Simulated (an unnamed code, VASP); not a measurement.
# TePtS: VASP beside the unnamed code

One calculation is typed for both programs; each brings its own data sets. How far apart do they land? The cell is taken from a series of runs on this material, whose earlier steps may have relaxed, scaled, displaced or heated it; both programs get it as it stands.

Calculated with the unnamed code; plane waves, with VASP 6.6.1 beside it; PBE.

### Step 1. The starting structure

The cell holds 3 atoms: 1 Pt, 1 S and 1 Te. Cell: a = 3.887 Å, b = 3.887 Å, c = 30.000 Å, α = 90.0°, β = 90.0°, γ = 120.0°. Vacuum lies along c.

Coordinates:

```
Pt S Te
1.0
     3.88691    0.00000    0.00000
    -1.94346    3.36616    0.00000
     0.00000    0.00000   30.00000
Pt S Te
1 1 1
Cartesian
  0.0000 0.0000 10.0427
  0.0000 2.2441 11.1973
  1.9435 1.1221 8.6600
```

### Step 2. VASP: zone-centre phonons, PBE, pair 1

Second derivatives magnify differences that forces hide, and they need a tight electronic threshold.

Lines of VASP's logs that name or quote its potential files are left out.

INCAR

```
SYSTEM = TePtS
PREC = Accurate
ENCUT = 500
EDIFF = 1E-08
NELM = 120
ISMEAR = 0
SIGMA = 0.01
LREAL = .FALSE.
ALGO = Normal
GGA = PE
NBANDS = 17
LASPH = .TRUE.
LORBIT = 11
LWAVE = .FALSE.
LCHARG = .FALSE.
ISIF = 2
IBRION = 8
GGA_COMPAT = .FALSE.
EFERMI = MIDGAP
NELMDL = -8
KPAR = 2
```

POSCAR

```
TePtS
1.0
    3.8869122637      0.0000000000      0.0000000000
   -1.9434561319      3.3661647626      0.0000000000
    0.0000000000      0.0000000000     30.0000000000
Pt S Te
1 1 1
Direct
    0.0000000000      0.0000000000      0.3347555245
    0.3333333333      0.6666666667      0.3732444523
    0.6666666667      0.3333333333      0.2886666897
```

KPOINTS

```
Automatic mesh
0
Gamma
9 9 1
0 0 0
```

PAW data sets: Pt, S and Te (PBE family, release 64).

Command:

```sh
> mpirun -np 2 vasp_std
```

Numbers of over 12 decimals in the logs are rounded to 6 here.

The log of the run:

```text
[banner, memory and clock lines left out]
running    2 mpi-ranks, on    1 nodes
 distrk:  each k-point on    1 cores,    2 groups
 distr:  one band on    1 cores,    1 groups

 POSCAR found type information on POSCAR PtS Te
 POSCAR found :  3 types and       3 ions
 LDA part: xc-table for (Slater+PW92), standard interpolation
 POSCAR, INCAR and KPOINTS ok, starting setup
 FFT: planning ... GRIDC
 FFT: planning ... GRID_SOFT
 FFT: planning ... GRID
 WAVECAR not read
 entering main loop
       N       E                     dE             d eps       ncg     rms          rms(c)
DAV:   1     0.166744420024E+03    0.16674E+03   -0.62980E+03   408   0.854E+02
DAV:   2     0.601611323079E+01   -0.16073E+03   -0.15282E+03   682   0.149E+02
DAV:   3    -0.147839056116E+02   -0.20800E+02   -0.20435E+02   535   0.682E+01
DAV:   4    -0.152138573570E+02   -0.42995E+00   -0.42921E+00   549   0.118E+01
DAV:   5    -0.152223815240E+02   -0.85242E-02   -0.85232E-02   613   0.168E+00
DAV:   6    -0.152225908898E+02   -0.20937E-03   -0.20936E-03   597   0.203E-01
DAV:   7    -0.152225924668E+02   -0.15770E-05   -0.15769E-05   632   0.196E-02
DAV:   8    -0.152225925000E+02   -0.33277E-07   -0.33275E-07   604   0.234E-03    0.128E+01
DAV:   9    -0.143788042395E+02    0.84379E+00   -0.56201E+00   552   0.215E+01    0.867E+00
DAV:  10    -0.142308721985E+02    0.14793E+00   -0.16741E+00   501   0.114E+01    0.351E+00
DAV:  11    -0.141789121758E+02    0.51960E-01   -0.15927E-01   548   0.339E+00    0.806E-01
DAV:  12    -0.141746358012E+02    0.42764E-02   -0.31562E-02   582   0.139E+00    0.387E-01
DAV:  13    -0.141749453733E+02   -0.30957E-03   -0.28669E-03   554   0.401E-01    0.143E-01
DAV:  14    -0.141750882841E+02   -0.14291E-03   -0.71939E-04   557   0.227E-01    0.481E-02
[...]
DAV:  25    -0.141754882578E+02   -0.14941E-05   -0.50655E-08   441   0.509E-04    0.351E-04
DAV:  26    -0.141754889768E+02   -0.71899E-06   -0.54490E-09   449   0.266E-04    0.290E-04
DAV:  27    -0.141754892447E+02   -0.26788E-06   -0.42621E-09   426   0.201E-04    0.187E-04
DAV:  28    -0.141754892873E+02   -0.42576E-07    0.14448E-10   477   0.596E-05    0.133E-04
DAV:  29    -0.141754894052E+02   -0.11791E-06   -0.26261E-10   362   0.764E-05    0.354E-05
DAV:  30    -0.141754894305E+02   -0.25336E-07    0.20636E-10   435   0.421E-05    0.491E-05
DAV:  31    -0.141754894455E+02   -0.14966E-07    0.24395E-10   377   0.238E-05    0.931E-06
DAV:  32    -0.141754894551E+02   -0.96229E-08    0.27984E-10   397   0.181E-05
   1 F= -.14175489E+02 E0= -.14175489E+02  d E =0.000000E+00
 Linear response reoptimize wavefunctions to high precision
DAV:   1    -0.141754894580E+02   -0.29058E-08    0.32238E-10   413   0.107E-05
DAV:   2    -0.141754894580E+02   -0.47294E-10    0.33631E-10   492   0.240E-06
 Linear response DOF=           6
 Linear response progress:
  Degree of freedom:   1/  6
       N       E                     dE             d eps       ncg     rms          rms(c)
RMM:   1    -0.254556176878E+00   -0.25456E+00   -0.25643E-01  2561   0.334E+00
RMM:   2    -0.248499056070E+00    0.60571E-02   -0.73455E-03  2135   0.523E-01    0.208E-01
RMM:   3    -0.248400392245E+00    0.98664E-04   -0.39474E-04  2125   0.126E-01    0.128E-01
RMM:   4    -0.248954825088E+00   -0.55443E-03   -0.67137E-04  2227   0.147E-01    0.217E-02
RMM:   5    -0.248902249139E+00    0.52576E-04   -0.41285E-05  2231   0.403E-02    0.100E-02
RMM:   6    -0.248895056177E+00    0.71930E-05   -0.10625E-05  2335   0.178E-02    0.231E-03
RMM:   7    -0.248884633189E+00    0.10423E-04   -0.17364E-06  2419   0.739E-03    0.148E-03
RMM:   8    -0.248873024231E+00    0.11609E-04   -0.26795E-07  2359   0.291E-03    0.336E-04
RMM:   9    -0.248873377896E+00   -0.35366E-06   -0.84778E-08  2510   0.661E-04    0.159E-04
RMM:  10    -0.248874141934E+00   -0.76404E-06   -0.13268E-08  2482   0.345E-04    0.323E-05
RMM:  11    -0.248874240405E+00   -0.98471E-07   -0.35472E-08  2522   0.115E-04    0.158E-05
RMM:  12    -0.248874277109E+00   -0.36704E-07   -0.12682E-08  2511   0.546E-05    0.487E-06
RMM:  13    -0.248874310233E+00   -0.33124E-07   -0.13095E-08  2588   0.394E-05    0.262E-06
RMM:  14    -0.248874314607E+00   -0.43744E-08   -0.93926E-09  2573   0.355E-05    0.187E-06
 first order change of Fermi-energy  -0.30695E-03
 force on displaced ion       1 direction 1 : -11.598  -0.001   0.001
 Linear response progress:
  Degree of freedom:   2/  6
       N       E                     dE             d eps       ncg     rms          rms(c)
RMM:   1    -0.288621212973E+00   -0.28862E+00   -0.25970E-01   757   0.334E+00
RMM:   2    -0.283007738446E+00    0.56135E-02   -0.74504E-03   644   0.547E-01    0.230E-01
RMM:   3    -0.282807988998E+00    0.19975E-03   -0.68061E-04   651   0.158E-01    0.129E-01
RMM:   4    -0.283238265492E+00   -0.43028E-03   -0.75250E-04   693   0.153E-01    0.453E-02
RMM:   5    -0.283342425553E+00   -0.10416E-03   -0.73409E-05   687   0.497E-02    0.186E-02
RMM:   6    -0.283321390026E+00    0.21036E-04   -0.31835E-05   681   0.302E-02    0.504E-03
RMM:   7    -0.283304771758E+00    0.16618E-04   -0.12642E-06   721   0.731E-03    0.214E-03
RMM:   8    -0.283283766105E+00    0.21006E-04   -0.12826E-07   726   0.194E-03    0.712E-04
RMM:   9    -0.283278464233E+00    0.53019E-05   -0.26238E-08   737   0.825E-04    0.295E-04
[...]
Linear response progress:
  Degree of freedom:   3/  6
       N       E                     dE             d eps       ncg     rms          rms(c)
RMM:   1    -0.101371427525E+00   -0.10137E+00    0.24758E-02  3367   0.200E+00
RMM:   2    -0.996350909980E-01    0.17363E-02   -0.27624E-03  2303   0.315E-01    0.137E-01
RMM:   3    -0.996876135554E-01   -0.52523E-04   -0.12018E-04  2239   0.693E-02    0.727E-02
RMM:   4    -0.998257419684E-01   -0.13813E-03   -0.38465E-05  2325   0.372E-02    0.115E-02
RMM:   5    -0.998252856199E-01    0.45635E-06   -0.15614E-06  2450   0.875E-03    0.451E-03
RMM:   6    -0.998094363091E-01    0.15849E-04   -0.45900E-07  2443   0.340E-03    0.111E-03
RMM:   7    -0.998151285196E-01   -0.56922E-05   -0.10555E-07  2442   0.108E-03    0.354E-04
RMM:   8    -0.998156448177E-01   -0.51630E-06    0.21216E-08  2529   0.323E-04    0.121E-04
RMM:   9    -0.998155534035E-01    0.91414E-07    0.10195E-07  2512   0.130E-04    0.550E-05
RMM:  10    -0.998154315399E-01    0.12186E-06    0.44226E-08  2480   0.115E-04    0.126E-05
RMM:  11    -0.998155162437E-01   -0.84704E-07   -0.20282E-08  2617   0.524E-05    0.817E-06
RMM:  12    -0.998155434974E-01   -0.27254E-07    0.36801E-08  2516   0.449E-05    0.383E-06
RMM:  13    -0.998155526516E-01   -0.91542E-08    0.18930E-08  2562   0.420E-05    0.117E-06
 first order change of Fermi-energy   0.19030E-03
 force on displaced ion       2 direction 1 :  -5.212  -0.000   0.001
 Linear response progress:
  Degree of freedom:   4/  6
       N       E                     dE             d eps       ncg     rms          rms(c)
RMM:   1    -0.135020716085E+00   -0.13502E+00    0.81156E-03   934   0.188E+00
RMM:   2    -0.133225876000E+00    0.17948E-02   -0.24223E-03   674   0.293E-01    0.191E-01
RMM:   3    -0.133093753283E+00    0.13212E-03   -0.20332E-04   673   0.739E-02    0.117E-01
RMM:   4    -0.133076776324E+00    0.16977E-04   -0.60348E-05   715   0.481E-02    0.188E-02
RMM:   5    -0.133106185264E+00   -0.29409E-04   -0.23120E-05   708   0.268E-02    0.116E-02
RMM:   6    -0.133113300353E+00   -0.71151E-05   -0.19220E-06   707   0.745E-03    0.434E-03
RMM:   7    -0.133119580003E+00   -0.62797E-05   -0.37463E-07   725   0.312E-03    0.106E-03
RMM:   8    -0.133116285052E+00    0.32950E-05   -0.47960E-08   716   0.108E-03    0.521E-04
RMM:   9    -0.133117006265E+00   -0.72121E-06   -0.60733E-09   739   0.455E-04    0.146E-04
RMM:  10    -0.133118161511E+00   -0.11552E-05    0.21269E-08   722   0.202E-04    0.891E-05
RMM:  11    -0.133119002487E+00   -0.84098E-06    0.11926E-07   741   0.158E-04    0.439E-05
RMM:  12    -0.133119524690E+00   -0.52220E-06    0.42664E-07   747   0.180E-04    0.402E-05
RMM:  13    -0.133120033127E+00   -0.50844E-06   -0.33049E-08   765   0.143E-04    0.175E-05
RMM:  14    -0.133120352628E+00   -0.31950E-06    0.12032E-07   771   0.995E-05    0.124E-05
RMM:  15    -0.133120347106E+00    0.55216E-08    0.20855E-07   781   0.781E-05    0.106E-05
RMM:  16    -0.133120353188E+00   -0.60820E-08    0.74279E-08   781   0.624E-05    0.408E-06
 first order change of Fermi-energy  -0.58546E+00
 force on displaced ion       2 direction 3 :  -0.000   0.000  -7.926
 Linear response progress:
  Degree of freedom:   5/  6
       N       E                     dE             d eps       ncg     rms          rms(c)
RMM:   1    -0.410556480245E-01   -0.41056E-01    0.31959E-02  3457   0.105E+00
RMM:   2    -0.408066105584E-01    0.24904E-03   -0.18416E-03  2344   0.220E-01    0.912E-02
RMM:   3    -0.407459332072E-01    0.60677E-04   -0.89654E-05  2281   0.556E-02    0.588E-02
RMM:   4    -0.406914007488E-01    0.54532E-04   -0.27980E-05  2371   0.334E-02    0.751E-03
RMM:   5    -0.406827847851E-01    0.86160E-05   -0.12429E-06  2472   0.703E-03    0.421E-03
RMM:   6    -0.406760133037E-01    0.67715E-05   -0.26691E-07  2419   0.302E-03    0.116E-03
RMM:   7    -0.406755937094E-01    0.41959E-06   -0.55345E-09  2487   0.772E-04    0.586E-04
RMM:   8    -0.406754903014E-01    0.10341E-06    0.25973E-08  2517   0.320E-04    0.224E-04
RMM:   9    -0.406754517768E-01    0.38525E-07    0.10700E-08  2525   0.116E-04    0.102E-04
RMM:  10    -0.406754451781E-01    0.65986E-08   -0.80068E-10  2476   0.769E-05    0.145E-05
 first order change of Fermi-energy   0.19076E-03
 force on displaced ion       3 direction 1 :  -8.186  -0.000  -0.000
 Linear response progress:
  Degree of freedom:   6/  6
       N       E                     dE             d eps       ncg     rms          rms(c)
RMM:   1    -0.768796580265E-01   -0.76880E-01    0.26143E-02   940   0.103E+00
RMM:   2    -0.760766331386E-01    0.80302E-03   -0.13483E-03   673   0.209E-01    0.139E-01
RMM:   3    -0.758714708012E-01    0.20516E-03   -0.13548E-04   706   0.611E-02    0.958E-02
RMM:   4    -0.757285198866E-01    0.14295E-03   -0.12069E-04   740   0.556E-02    0.232E-02
RMM:   5    -0.757367616552E-01   -0.82418E-05   -0.23075E-05   726   0.245E-02    0.139E-02
RMM:   6    -0.757536708425E-01   -0.16909E-04   -0.39516E-06   734   0.911E-03    0.517E-03
RMM:   7    -0.757592109218E-01   -0.55401E-05   -0.22881E-07   736   0.298E-03    0.195E-03
RMM:   8    -0.757591780378E-01    0.32884E-07   -0.17535E-07   736   0.219E-03    0.115E-03
RMM:   9    -0.757618130803E-01   -0.26350E-05   -0.27050E-08   739   0.694E-04    0.781E-04
RMM:  10    -0.757632939906E-01   -0.14809E-05   -0.41868E-09   743   0.358E-04    0.517E-04
RMM:  11    -0.757681210649E-01   -0.48271E-05   -0.53117E-08   753   0.765E-04    0.189E-04
RMM:  12    -0.757694631266E-01   -0.13421E-05    0.12280E-07   770   0.353E-04    0.207E-04
RMM:  13    -0.757705645609E-01   -0.11014E-05   -0.25732E-08   776   0.326E-04    0.671E-05
RMM:  14    -0.757705838601E-01   -0.19299E-07   -0.63774E-07   787   0.132E-04    0.325E-05
RMM:  15    -0.757706409657E-01   -0.57106E-07   -0.27538E-07   802   0.143E-04    0.149E-05
RMM:  16    -0.757706399630E-01    0.10027E-08   -0.33138E-07   804   0.100E-04    0.254E-05
RMM:  17    -0.757706953579E-01   -0.55395E-07    0.64591E-08   810   0.878E-05    0.503E-06
RMM:  18    -0.757707215922E-01   -0.26234E-07   -0.10062E-07   794   0.635E-05    0.422E-06
RMM:  19    -0.757707367996E-01   -0.15207E-07   -0.65530E-08   764   0.531E-05    0.364E-06
RMM:  20    -0.757707426899E-01   -0.58903E-08   -0.41307E-08   740   0.470E-05    0.872E-07
 first order change of Fermi-energy   0.62486E+00
 force on displaced ion       3 direction 3 :   0.000  -0.000  -9.412
 Linear response finished
```

From OUTCAR (step 2):

```text
ion  position               nearest neighbor table
   1  0.000  0.000  0.335-   2 2.52   2 2.52   2 2.52   3 2.64   3 2.64   3 2.64
   2  0.333  0.667  0.373-   1 2.52   1 2.52   1 2.52
   3  0.667  0.333  0.289-   1 2.64   1 2.64   1 2.64

  LATTYP: Found a hexagonal cell.
 ALAT       =     3.8869122637
 C/A-ratio  =     7.7182086872

 Subroutine GETGRP returns: Found  6 space group operations
 (whereof  6 operations were pure point group operations)

The static configuration has the point symmetry C_3v.

 Found     12 irreducible k-points:

   k-points           NKPTS =     12   k-points in BZ     NKDIM =     12   number of bands    NBANDS=     17

   dimension x,y,z NGX =    28 NGY =   28 NGZ =  224
   dimension x,y,z NGXF=    56 NGYF=   56 NGZF=  448

   ENCUT  =  500.0 eV  36.75 Ry    6.06 a.u.   7.09  7.09 54.70*2*pi/ulx,y,z

   NELECT =      22.0000    total number of electrons

 k-points in reciprocal lattice and weights: Automatic mesh
   0.00000000  0.00000000  0.00000000       0.012
   0.11111111 -0.00000000  0.00000000       0.074
   0.22222222 -0.00000000  0.00000000       0.074
   0.33333333  0.00000000  0.00000000       0.074
   0.44444444 -0.00000000  0.00000000       0.074
   0.11111111  0.11111111  0.00000000       0.074
   0.22222222  0.11111111  0.00000000       0.148
   0.33333333  0.11111111  0.00000000       0.148
   0.44444444  0.11111111  0.00000000       0.074
   0.22222222  0.22222222  0.00000000       0.074
   0.33333333  0.22222222  0.00000000       0.148
   0.33333333  0.33333333  0.00000000       0.025

 average (electrostatic) potential at core
       1 -77.6922       2 -94.7415       3 -97.9879

  Total       -1.3899743     -1.3899743     -0.0910453      0.0000000     -0.0000000     -0.0000000
  in kB       -5.6735645     -5.6735645     -0.3716266      0.0000000     -0.0000000     -0.0000000
  external PRESSURE =      -3.9062519 kB  Pullay stress =       0.0000000 kB

  energy-cutoff  :      500.00
  volume of cell :      392.52
      direct lattice vectors                 reciprocal lattice vectors
     3.886912264  0.000000000  0.000000000     0.257273623  0.148536995  0.000000000
    -1.943456132  3.366164763  0.000000000     0.000000000  0.297073991  0.000000000
     0.000000000  0.000000000 30.000000000     0.000000000  0.000000000  0.033333333

 POSITION                                       TOTAL-FORCE (eV/Angst)
 -----------------------------------------------------------------------------------
      0.00000      0.00000     10.04267         0.000000      0.000000      0.002018
     -0.00000      2.24411     11.19733        -0.000000      0.000000     -0.026984
      1.94346      1.12205      8.66000         0.000000     -0.000000      0.024965
 -----------------------------------------------------------------------------------
    total drift:                                0.000000     -0.000000      0.000096

 Eigenvectors and eigenvalues of the dynamical matrix
 ----------------------------------------------------

   1 f  =    8.268797 THz    51.954381 2PiTHz  275.817364 cm-1    34.196979 meV
             X         Y         Z           dx          dy          dz
      0.000000  0.000000 10.042666     0.000000   -0.000000    0.366922
     -0.000000  2.244110 11.197334     0.000000    0.000000   -0.930166
      1.943456  1.122055  8.660001    -0.000000    0.000000    0.012648

   2 f  =    6.746423 THz    42.389027 2PiTHz  225.036454 cm-1    27.900952 meV
             X         Y         Z           dx          dy          dz
      0.000000  0.000000 10.042666     0.374325   -0.165530   -0.000000
     -0.000000  2.244110 11.197334    -0.833220    0.368458    0.000000
      1.943456  1.122055  8.660001    -0.045394    0.020074    0.000000

   3 f  =    6.746423 THz    42.389027 2PiTHz  225.036454 cm-1    27.900952 meV
             X         Y         Z           dx          dy          dz
      0.000000  0.000000 10.042666    -0.165530   -0.374325    0.000000
     -0.000000  2.244110 11.197334     0.368458    0.833220    0.000000
      1.943456  1.122055  8.660001     0.020074    0.045394   -0.000000

   4 f  =    5.305459 THz    33.335180 2PiTHz  176.971051 cm-1    21.941604 meV
             X         Y         Z           dx          dy          dz
      0.000000  0.000000 10.042666     0.000000    0.000000    0.561725
     -0.000000  2.244110 11.197334     0.000000    0.000000    0.210705
      1.943456  1.122055  8.660001    -0.000000   -0.000000   -0.800043

   5 f  =    4.941621 THz    31.049120 2PiTHz  164.834733 cm-1    20.436893 meV
             X         Y         Z           dx          dy          dz
      0.000000  0.000000 10.042666     0.486336   -0.215054   -0.000000
     -0.000000  2.244110 11.197334     0.258270   -0.114205    0.000000
      1.943456  1.122055  8.660001    -0.730219    0.322897    0.000000

   6 f  =    4.941621 THz    31.049120 2PiTHz  164.834733 cm-1    20.436893 meV
             X         Y         Z           dx          dy          dz
      0.000000  0.000000 10.042666     0.215054    0.486336    0.000000
     -0.000000  2.244110 11.197334     0.114205    0.258270    0.000000
      1.943456  1.122055  8.660001    -0.322897   -0.730219    0.000000

   7 f/i=    0.000481 THz     0.003019 2PiTHz    0.016029 cm-1     0.001987 meV
             X         Y         Z           dx          dy          dz
      0.000000  0.000000 10.042666     0.000000    0.000000   -0.741507
     -0.000000  2.244110 11.197334     0.000000    0.000000   -0.300658
      1.943456  1.122055  8.660001     0.000000    0.000000   -0.599810

   8 f/i=    0.002201 THz     0.013828 2PiTHz    0.073412 cm-1     0.009102 meV
             X         Y         Z           dx          dy          dz
      0.000000  0.000000 10.042666    -0.577380    0.465125    0.000000
     -0.000000  2.244110 11.197334    -0.233931    0.188450    0.000000
      1.943456  1.122055  8.660001    -0.467282    0.376433    0.000000

   9 f/i=    0.002201 THz     0.013828 2PiTHz    0.073412 cm-1     0.009102 meV
             X         Y         Z           dx          dy          dz
      0.000000  0.000000 10.042666     0.465125    0.577380    0.000000
     -0.000000  2.244110 11.197334     0.188450    0.233931    0.000000
      1.943456  1.122055  8.660001     0.376433    0.467282    0.000000

 ELASTIC MODULI CONTR FROM IONIC RELAXATION (kBar)
 Direction    XX          YY          ZZ          XY          YZ          ZX
 --------------------------------------------------------------------------------
 XX        -126.9272    -73.0193   -115.9188      0.0000     50.3618     -0.0000
 YY         -73.0193   -126.9272   -115.9188      0.0000    -50.3618      0.0000
 ZZ        -115.9188   -115.9188   -135.8641      0.0000     -0.0000     -0.0000
 XY           0.0000      0.0000      0.0000    -26.9540      0.0000     45.9958
 YZ          50.3618    -50.3618     -0.0000      0.0000   -109.9973      0.0000
 ZX          -0.0000      0.0000     -0.0000     45.9958      0.0000    -89.8266
 --------------------------------------------------------------------------------
```

[end of part 1 of 3]

[Lines on the potential files, build, host, timing and source positions are cut from VASP's logs without a mark.]

[Logs are printed without paths, hosts, clocks, repeated set-up lines and the standing remarks that a program may print on its own settings, such as how far it seeks lower states.]

[Hosts, paths, dates, database ids (printed as entryN), source tags and the programs' standing remarks are cut or masked in the printed files.]

[VASP runs that did not converge can be left out without a line of their own.]
